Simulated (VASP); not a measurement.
Calculation: PBEsol GGA, VASP's PBE PAW potentials (set 64) (plane waves; VASP 6.6.1).

VASP ran on this input.

**KPOINTS**
```
Automatic mesh
0
G
10 10 10
0 0 0
```

**POSCAR**
```
SnP
1.0
  0.0000000000   2.7793350000   2.7793350000
  2.7793350000   0.0000000000   2.7793350000
  2.7793350000   2.7793350000   0.0000000000
Sn P
1 1
direct
  0.5000000000   0.5000000000   0.5000000000
  0.0000000000   0.0000000000   0.0000000000
```

### INCAR
```
! general
SYSTEM   =  SnP
PREC     =  Accurate
ENCUT    =  400
LREAL    =  F
LASPH    =  T

! electronic loop
EDIFF    =  1E-6
NELM     =  100
ALGO     =  Normal
LMAXMIX  =  4

! smearing
ISMEAR   =  1
SIGMA    =  0.1

! functional
GGA      =  PS

! ions
IBRION   =  2
NSW      =  60
ISIF     =  3
EDIFFG   =  -0.01

! output
LWAVE    =  F
LCHARG   =  F
```

POTCAR, in this order: Sn_d P (PBE.64 set). Program: vasp_std.

Output

**OSZICAR**
```
       N       E                     dE             d eps       ncg     rms          rms(c)
DAV:   1     0.971827329500E+02    0.97183E+02   -0.85186E+03  1252   0.163E+03
DAV:   2    -0.262747741524E+01   -0.99810E+02   -0.97750E+02  1287   0.353E+02
DAV:   3    -0.101246396651E+02   -0.74972E+01   -0.73748E+01  1542   0.889E+01
DAV:   4    -0.103076749095E+02   -0.18304E+00   -0.18291E+00  1432   0.144E+01
DAV:   5    -0.103124756644E+02   -0.48008E-02   -0.48006E-02  1588   0.240E+00    0.374E+00
DAV:   6    -0.101410279292E+02    0.17145E+00   -0.39520E-01  1696   0.709E+00    0.227E+00
DAV:   7    -0.101310397778E+02    0.99882E-02   -0.71105E-02  1547   0.218E+00    0.930E-01
DAV:   8    -0.101294484290E+02    0.15913E-02   -0.64270E-03  1447   0.930E-01    0.914E-02
DAV:   9    -0.101293654867E+02    0.82942E-04   -0.64436E-04  1661   0.312E-01    0.630E-02
DAV:  10    -0.101293756984E+02   -0.10212E-04   -0.57184E-05  1398   0.590E-02    0.187E-02
DAV:  11    -0.101293760904E+02   -0.39200E-06   -0.10717E-05  1710   0.379E-02    0.487E-03
DAV:  12    -0.101293760677E+02    0.22748E-07   -0.80658E-07   801   0.109E-02
   1 F= -.10129376E+02 E0= -.10129161E+02  d E =-.101294E+02
       N       E                     dE             d eps       ncg     rms          rms(c)
DAV:   1    -0.103231469171E+02   -0.19377E+00   -0.41552E+00  1567   0.383E+01    0.246E+00
DAV:   2    -0.101705652224E+02    0.15258E+00   -0.26724E-01  1532   0.113E+01    0.108E+00
DAV:   3    -0.101338824714E+02    0.36683E-01   -0.10468E-01  1528   0.643E+00    0.163E-01
DAV:   4    -0.101330424878E+02    0.83998E-03   -0.37991E-03  1347   0.751E-01    0.863E-02
DAV:   5    -0.101326392481E+02    0.40324E-03   -0.34977E-04  1780   0.212E-01    0.169E-02
DAV:   6    -0.101326326197E+02    0.66284E-05   -0.16327E-05  1502   0.570E-02    0.823E-03
DAV:   7    -0.101326320743E+02    0.54539E-06   -0.13895E-06   958   0.145E-02
   2 F= -.10132632E+02 E0= -.10132445E+02  d E =-.325601E-02
       N       E                     dE             d eps       ncg     rms          rms(c)
DAV:   1    -0.101617269842E+02   -0.29094E-01   -0.62533E-01  1562   0.158E+01    0.919E-01
DAV:   2    -0.101402738808E+02    0.21453E-01   -0.36105E-02  1517   0.402E+00    0.414E-01
DAV:   3    -0.101348133041E+02    0.54606E-02   -0.16459E-02  1535   0.250E+00    0.578E-02
DAV:   4    -0.101346806667E+02    0.13264E-03   -0.59784E-04  1362   0.322E-01    0.299E-02
DAV:   5    -0.101346118655E+02    0.68801E-04   -0.45273E-05  1839   0.715E-02    0.805E-03
DAV:   6    -0.101346088964E+02    0.29691E-05   -0.66605E-06  1467   0.502E-02    0.317E-03
DAV:   7    -0.101346084982E+02    0.39818E-06   -0.42688E-07   701   0.107E-02
   3 F= -.10134608E+02 E0= -.10134410E+02  d E =-.523243E-02
```

### OUTCAR
```
------------------------ aborting loop because EDIFF is reached ----------------------------------------
  FORCE on cell =-STRESS in cart. coord.  units (eV):
  Direction    XX          YY          ZZ          XY          YZ          ZX
  --------------------------------------------------------------------------------------
  Total        0.0007426      0.0007426      0.0007426      0.0000000     -0.0000000     -0.0000000
  in kB        0.0283168      0.0283168      0.0283168      0.0000000     -0.0000000     -0.0000000
  external PRESSURE =       0.0283168 kB  Pullay stress =       0.0000000 kB
  volume of cell :       42.02
      direct lattice vectors                 reciprocal lattice vectors
    -0.000000000  2.759336881  2.759336881    -0.181202956  0.181202956  0.181202956
     2.759336881  0.000000000  2.759336881     0.181202956 -0.181202956  0.181202956
     2.759336881  2.759336881  0.000000000     0.181202956  0.181202956 -0.181202956
  FREE ENERGIE OF THE ION-ELECTRON SYSTEM (eV)
  ---------------------------------------------------
  free  energy   TOTEN  =       -10.1346084982 eV

  energy  without entropy=      -10.1340132683  energy(sigma->0) =      -10.13441009

 reached required accuracy - stopping structural energy minimisation
```
(Selected blocks of OUTCAR.)

### CONTCAR
```
SnP
   1.00000000000000
    -0.0000000000000000    2.7593368809349852    2.7593368809349852
     2.7593368809349852    0.0000000000000000    2.7593368809349852
     2.7593368809349852    2.7593368809349852    0.0000000000000000
  Sn              P
     1     1
Direct
     0.5000000000000000    0.5000000000000000    0.5000000000000000
     0.0000000000000000    0.0000000000000000    0.0000000000000000
```

Energy and stress use the plane-wave basis of the starting cell.

The structure comes from a computed database's SnP entry (Fm-3m); how it stands against other phases isn't given here. This run relaxes it. Symmetry was kept, so distortions that lower it aren't found. The electron count is odd and the run is not spin-polarised, which forces a metal.
